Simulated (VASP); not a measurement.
These are PBE GGA, VASP's PBE PAW potentials (set 64) (plane waves; VASP) values and carry that method's errors.

VASP input:

**KPOINTS**
```
Automatic mesh
0
Gamma
1 1 1
0 0 0
```

INCAR:
```
ALGO=Fast
EDIFF=1E-5
ENCUT=400
GGA=PE
IBRION=0
ISIF=2
ISMEAR=-1
ISYM=0
LCHARG=.FALSE.
LREAL=Auto
LWAVE=.FALSE.
MDALGO=2
NELM=100
NELMIN=4
NSW=50
POTIM=1.5
PREC=Normal
RANDOM_SEED=24993 0 0
SIGMA=0.0689
SMASS=-3
SYSTEM=HfN
TEBEG=800
TEEND=800
```

### POSCAR
```
HfN
1
    0.0000000000     4.5200000000     4.5200000000
    4.5200000000     0.0000000000     4.5200000000
    4.5200000000     4.5200000000     0.0000000000
Hf N
8 8
Direct
  0.0000000000   0.0000000000   0.0000000000
  0.0000000000   0.0000000000   0.5000000000
  0.0000000000   0.5000000000   0.0000000000
  0.0000000000   0.5000000000   0.5000000000
  0.5000000000   0.0000000000   0.0000000000
  0.5000000000   0.0000000000   0.5000000000
  0.5000000000   0.5000000000   0.0000000000
  0.5000000000   0.5000000000   0.5000000000
  0.2500000000   0.2500000000   0.2500000000
  0.2500000000   0.2500000000   0.7500000000
  0.2500000000   0.7500000000   0.2500000000
  0.2500000000   0.7500000000   0.7500000000
  0.7500000000   0.2500000000   0.2500000000
  0.7500000000   0.2500000000   0.7500000000
  0.7500000000   0.7500000000   0.2500000000
  0.7500000000   0.7500000000   0.7500000000
```

POTCAR, in this order: Hf_pv N (PBE.64 set). Program: vasp_gam.

Output

### OSZICAR
```
...
DAV:   1    -0.172574945232E+03   -0.54700E-01   -0.26274E-02   232   0.155E+00    0.789E-02
RMM:   2    -0.172575268854E+03   -0.32362E-03   -0.34151E-03   144   0.233E-01    0.391E-02
RMM:   3    -0.172575336824E+03   -0.67969E-04   -0.67400E-04   169   0.808E-02    0.656E-02
RMM:   4    -0.172575341192E+03   -0.43685E-05   -0.54519E-05   112   0.259E-02
     36 T=   312. E= -.17196978E+03 F= -.17257534E+03 E0= -.17245764E+03  EK= 0.60556E+00 SP= 0.00E+00 SK= 0.00E+00
       N       E                     dE             d eps       ncg     rms          rms(c)
DAV:   1    -0.172628186494E+03   -0.52850E-01   -0.34630E-02   216   0.162E+00    0.114E-01
RMM:   2    -0.172628556489E+03   -0.36999E-03   -0.40259E-03   146   0.264E-01    0.350E-02
RMM:   3    -0.172628613006E+03   -0.56518E-04   -0.55026E-04   166   0.867E-02    0.595E-02
RMM:   4    -0.172628616833E+03   -0.38264E-05   -0.62904E-05   118   0.291E-02
     37 T=   340. E= -.17197003E+03 F= -.17262862E+03 E0= -.17251043E+03  EK= 0.65858E+00 SP= 0.00E+00 SK= 0.00E+00
       N       E                     dE             d eps       ncg     rms          rms(c)
DAV:   1    -0.172675637528E+03   -0.47025E-01   -0.32906E-02   240   0.168E+00    0.763E-02
RMM:   2    -0.172675960783E+03   -0.32325E-03   -0.34800E-03   146   0.240E-01    0.270E-02
RMM:   3    -0.172676030094E+03   -0.69311E-04   -0.68611E-04   168   0.810E-02    0.551E-02
RMM:   4    -0.172676034152E+03   -0.40578E-05   -0.55411E-05   107   0.262E-02
     38 T=   364. E= -.17197022E+03 F= -.17267603E+03 E0= -.17255743E+03  EK= 0.70581E+00 SP= 0.00E+00 SK= 0.00E+00
       N       E                     dE             d eps       ncg     rms          rms(c)
DAV:   1    -0.172713924676E+03   -0.37895E-01   -0.43070E-02   232   0.175E+00    0.917E-02
RMM:   2    -0.172714324560E+03   -0.39988E-03   -0.42579E-03   144   0.265E-01    0.391E-02
RMM:   3    -0.172714383293E+03   -0.58733E-04   -0.57982E-04   165   0.872E-02    0.643E-02
RMM:   4    -0.172714388712E+03   -0.54186E-05   -0.69476E-05   118   0.293E-02
     39 T=   384. E= -.17197035E+03 F= -.17271439E+03 E0= -.17259544E+03  EK= 0.74404E+00 SP= 0.00E+00 SK= 0.00E+00
       N       E                     dE             d eps       ncg     rms          rms(c)
DAV:   1    -0.172740955753E+03   -0.26572E-01   -0.42258E-02   232   0.179E+00    0.864E-02
RMM:   2    -0.172741336404E+03   -0.38065E-03   -0.40902E-03   147   0.245E-01    0.458E-02
RMM:   3    -0.172741421012E+03   -0.84608E-04   -0.85780E-04   166   0.863E-02    0.764E-02
RMM:   4    -0.172741427836E+03   -0.68240E-05   -0.84080E-05   123   0.288E-02
     40 T=   398. E= -.17197039E+03 F= -.17274143E+03 E0= -.17262221E+03  EK= 0.77104E+00 SP= 0.00E+00 SK= 0.00E+00
       N       E                     dE             d eps       ncg     rms          rms(c)
DAV:   1    -0.172755510791E+03   -0.14090E-01   -0.50076E-02   232   0.180E+00    0.128E-01
RMM:   2    -0.172756050900E+03   -0.54011E-03   -0.57881E-03   151   0.278E-01    0.491E-02
RMM:   3    -0.172756140896E+03   -0.89995E-04   -0.90289E-04   169   0.968E-02    0.698E-02
RMM:   4    -0.172756144019E+03   -0.31229E-05   -0.74303E-05   126   0.314E-02
     41 T=   405. E= -.17197041E+03 F= -.17275614E+03 E0= -.17263674E+03  EK= 0.78573E+00 SP= 0.00E+00 SK= 0.00E+00
       N       E                     dE             d eps       ncg     rms          rms(c)
DAV:   1    -0.172758006525E+03   -0.18656E-02   -0.58054E-02   224   0.180E+00    0.144E-01
RMM:   2    -0.172758475527E+03   -0.46900E-03   -0.50327E-03   146   0.278E-01    0.429E-02
RMM:   3    -0.172758567098E+03   -0.91571E-04   -0.88950E-04   167   0.976E-02    0.531E-02
RMM:   4    -0.172758574093E+03   -0.69952E-05   -0.88936E-05   131   0.330E-02
     42 T=   407. E= -.17197036E+03 F= -.17275857E+03 E0= -.17263907E+03  EK= 0.78821E+00 SP= 0.00E+00 SK= 0.00E+00
       N       E                     dE             d eps       ncg     rms          rms(c)
DAV:   1    -0.172749203615E+03    0.93635E-02   -0.59240E-02   232   0.184E+00    0.112E-01
RMM:   2    -0.172749755771E+03   -0.55216E-03   -0.58306E-03   148   0.291E-01    0.365E-02
RMM:   3    -0.172749849560E+03   -0.93789E-04   -0.92062E-04   164   0.101E-01    0.706E-02
RMM:   4    -0.172749856559E+03   -0.69988E-05   -0.10194E-04   134   0.342E-02    0.600E-02
RMM:   5    -0.172749855836E+03    0.72292E-06   -0.16356E-05    83   0.154E-02
     43 T=   402. E= -.17197026E+03 F= -.17274986E+03 E0= -.17263032E+03  EK= 0.77960E+00 SP= 0.00E+00 SK= 0.00E+00
       N       E                     dE             d eps       ncg     rms          rms(c)
DAV:   1    -0.172731237542E+03    0.18619E-01   -0.59616E-02   216   0.181E+00    0.172E-01
RMM:   2    -0.172731765673E+03   -0.52813E-03   -0.56133E-03   144   0.293E-01    0.593E-02
RMM:   3    -0.172731860969E+03   -0.95296E-04   -0.89320E-04   168   0.103E-01    0.466E-02
RMM:   4    -0.172731868913E+03   -0.79437E-05   -0.95342E-05   130   0.343E-02
     44 T=   393. E= -.17197010E+03 F= -.17273187E+03 E0= -.17261237E+03  EK= 0.76177E+00 SP= 0.00E+00 SK= 0.00E+00
       N       E                     dE             d eps       ncg     rms          rms(c)
DAV:   1    -0.172706613038E+03    0.25248E-01   -0.51424E-02   224   0.179E+00    0.661E-02
RMM:   2    -0.172706962896E+03   -0.34986E-03   -0.37085E-03   145   0.248E-01    0.374E-02
RMM:   3    -0.172707016297E+03   -0.53400E-04   -0.54035E-04   166   0.807E-02    0.670E-02
RMM:   4    -0.172707020222E+03   -0.39247E-05   -0.53469E-05   109   0.266E-02
     45 T=   380. E= -.17196991E+03 F= -.17270702E+03 E0= -.17258759E+03  EK= 0.73711E+00 SP= 0.00E+00 SK= 0.00E+00
       N       E                     dE             d eps       ncg     rms          rms(c)
DAV:   1    -0.172677583008E+03    0.29433E-01   -0.49684E-02   240   0.173E+00    0.897E-02
RMM:   2    -0.172677950987E+03   -0.36798E-03   -0.40125E-03   145   0.248E-01    0.623E-02
RMM:   3    -0.172678025831E+03   -0.74844E-04   -0.76733E-04   166   0.847E-02    0.844E-02
RMM:   4    -0.172678030629E+03   -0.47985E-05   -0.61868E-05   119   0.281E-02
     46 T=   365. E= -.17196976E+03 F= -.17267803E+03 E0= -.17255869E+03  EK= 0.70827E+00 SP= 0.00E+00 SK= 0.00E+00
       N       E                     dE             d eps       ncg     rms          rms(c)
DAV:   1    -0.172647132154E+03    0.30894E-01   -0.51921E-02   232   0.167E+00    0.104E-01
RMM:   2    -0.172647436285E+03   -0.30413E-03   -0.38136E-03   145   0.245E-01    0.682E-02
RMM:   3    -0.172647500078E+03   -0.63793E-04   -0.65196E-04   165   0.848E-02    0.859E-02
RMM:   4    -0.172647499055E+03    0.10233E-05   -0.61734E-05   122   0.283E-02
     47 T=   350. E= -.17196963E+03 F= -.17264750E+03 E0= -.17252829E+03  EK= 0.67786E+00 SP= 0.00E+00 SK= 0.00E+00
       N       E                     dE             d eps       ncg     rms          rms(c)
DAV:   1    -0.172617436603E+03    0.30063E-01   -0.49820E-02   232   0.162E+00    0.218E-01
RMM:   2    -0.172617726837E+03   -0.29023E-03   -0.32844E-03   144   0.239E-01    0.878E-02
RMM:   3    -0.172617783505E+03   -0.56668E-04   -0.57116E-04   163   0.780E-02    0.476E-02
RMM:   4    -0.172617786568E+03   -0.30628E-05   -0.53581E-05   113   0.265E-02
     48 T=   334. E= -.17196951E+03 F= -.17261779E+03 E0= -.17249875E+03  EK= 0.64828E+00 SP= 0.00E+00 SK= 0.00E+00
       N       E                     dE             d eps       ncg     rms          rms(c)
DAV:   1    -0.172590418030E+03    0.27365E-01   -0.48619E-02   232   0.161E+00    0.122E-01
RMM:   2    -0.172590732846E+03   -0.31482E-03   -0.33425E-03   144   0.233E-01    0.410E-02
RMM:   3    -0.172590769456E+03   -0.36609E-04   -0.44901E-04   160   0.758E-02    0.488E-02
RMM:   4    -0.172590772562E+03   -0.31063E-05   -0.54367E-05   113   0.258E-02
     49 T=   320. E= -.17196943E+03 F= -.17259077E+03 E0= -.17247198E+03  EK= 0.62134E+00 SP= 0.00E+00 SK= 0.00E+00
       N       E                     dE             d eps       ncg     rms          rms(c)
DAV:   1    -0.172567166733E+03    0.23603E-01   -0.45122E-02   240   0.158E+00    0.707E-02
RMM:   2    -0.172567546466E+03   -0.37973E-03   -0.39751E-03   146   0.239E-01    0.432E-02
RMM:   3    -0.172567613065E+03   -0.66599E-04   -0.65551E-04   172   0.852E-02    0.686E-02
RMM:   4    -0.172567617395E+03   -0.43301E-05   -0.51185E-05   107   0.282E-02
     50 T=   309. E= -.17196940E+03 F= -.17256762E+03 E0= -.17244918E+03  EK= 0.59822E+00 SP= 0.00E+00 SK= 0.00E+00
```

File OUTCAR:
```
------------------------ aborting loop because EDIFF is reached ----------------------------------------
  FORCE on cell =-STRESS in cart. coord.  units (eV):
  Direction    XX          YY          ZZ          XY          YZ          ZX
  --------------------------------------------------------------------------------------
  Total        3.1877331      0.9608753      5.8936117     -0.5321143     -1.0855854     -1.4571586
  in kB       27.6533169      8.3355130     51.1265870     -4.6160468     -9.4173626    -12.6407285
  external PRESSURE =      29.0384723 kB  Pullay stress =       0.0000000 kB
  kinetic pressure (ideal gas correction) =      3.53 kB
  total pressure  =     32.57 kB
  Total+kin.    30.820      12.232      54.655      -3.636      -9.123     -14.423
  volume of cell :      184.69
      direct lattice vectors                 reciprocal lattice vectors
     0.000000000  4.520000000  4.520000000    -0.110619469  0.110619469  0.110619469
     4.520000000  0.000000000  4.520000000     0.110619469 -0.110619469  0.110619469
     4.520000000  4.520000000  0.000000000     0.110619469  0.110619469 -0.110619469
 POSITION                                       TOTAL-FORCE (eV/Angst)
 -----------------------------------------------------------------------------------
      8.95413      4.52300      4.48481         0.637352     -0.140430      0.091422
      6.84853      6.85809      8.90443        -1.421245     -0.902301      1.213965
      6.60361      4.45483      2.16958         1.557424      0.575248      0.337730
      4.50486      2.30077      2.29249         0.304210     -0.393282     -0.304668
      0.10934      2.29757      2.32393        -0.534469     -0.113263     -0.913330
      2.27852      4.44402      2.32224        -0.447325      0.859347     -0.575412
      2.42909      2.14915      4.52053        -1.289046      0.913338      0.114676
      4.43841      4.62168      4.63662         0.609157     -1.041060     -0.576774
      2.23313      2.26264      2.22350         0.672326     -0.597566      0.248315
      4.50482      4.57305      2.23400        -0.587113     -0.872744      0.260084
      4.55729      2.22659      4.50585        -0.102912      0.548952     -0.073909
      6.70403      4.53384      4.48953         0.780478     -0.491842      0.028159
      2.28136      4.42489      4.52355        -0.493292      1.006766     -0.443031
      4.46979      6.77411      4.46811         0.950441      0.192026      0.795675
      4.48224      4.46242      6.78180         0.281042      0.788585     -0.039176
      6.84465      6.78642      6.74720        -0.917852     -0.334652     -0.162977
 -----------------------------------------------------------------------------------
    total drift:                               -0.000825     -0.002880      0.000749
  FREE ENERGIE OF THE ION-ELECTRON SYSTEM (eV)
  ---------------------------------------------------
  free  energy   TOTEN  =      -172.5676173952 eV

  energy  without entropy=     -172.3307502000  energy(sigma->0) =     -172.44918380
  ENERGY OF THE ELECTRON-ION-THERMOSTAT SYSTEM (eV)
  ---------------------------------------------------
% ion-electron   TOTEN  =      -172.567617  see above
  kinetic energy EKIN   =         0.598218
  kin. lattice  EKIN_LAT=         0.000000  (temperature  308.53 K)
  nose potential ES     =         0.000000
  nose kinetic   EPS    =         0.000000
  ---------------------------------------------------
  total energy   ETOTAL =      -171.969399 eV
```
(Selected blocks of OUTCAR.)

File CONTCAR:
```
HfN
   1.00000000000000
     0.0000000000000000    4.5199999999999996    4.5199999999999996
     4.5199999999999996    0.0000000000000000    4.5199999999999996
     4.5199999999999996    4.5199999999999996    0.0000000000000000
  Hf              N
     8     8
Direct
     0.0059380560691968   -0.0137234943024916   -0.0052741149313161
    -0.0139392069913801   -0.0160547086248755    0.5312160013248579
     0.0023010736162004    0.4776948806857194   -0.0167196302582912
     0.0097791492465919    0.4974097029304366    0.4992397580764219
     0.4991329456056119    0.0150103351795075    0.0091797268028670
     0.4964303131986086    0.0173391033830163    0.4867588486904283
     0.4690917750869699    0.5310248375515465    0.0063841509337711
     0.5331733662585904    0.4926280266774440    0.4893213448930571
     0.2492266228870839    0.2426990765991106    0.2513573142698042
     0.2546705359537605    0.2395763543199603    0.7570659543496097
     0.2406143655511827    0.7562540469633724    0.2519948608697179
     0.2565637825717177    0.7366951320085289    0.7464980953302208
     0.7375086650532126    0.2632756698385964    0.2414502338838733
     0.7491618555840157    0.2393574320390554    0.7495346371010291
     0.7480066961940387    0.7523910342351839    0.2392553696354154
     0.7399303064732762    0.7528126985787669    0.7614911164066022
```

At this cut-off the stress carries a Pulay error, which pulls relaxed volumes low.

The cell is a supercell, built from HfN (rock salt). Its lattice is the typed one, not relaxed at this level. HfN is a metal, and 16 atoms with the Γ point alone are too coarse a sampling for it: the energies, forces and pressure here aren't converged in k-points or cell size. The run is at constant energy (SMASS=-3), so 800 K sets only the starting velocities, and the temperature averages about 314 K over the second half of the run.
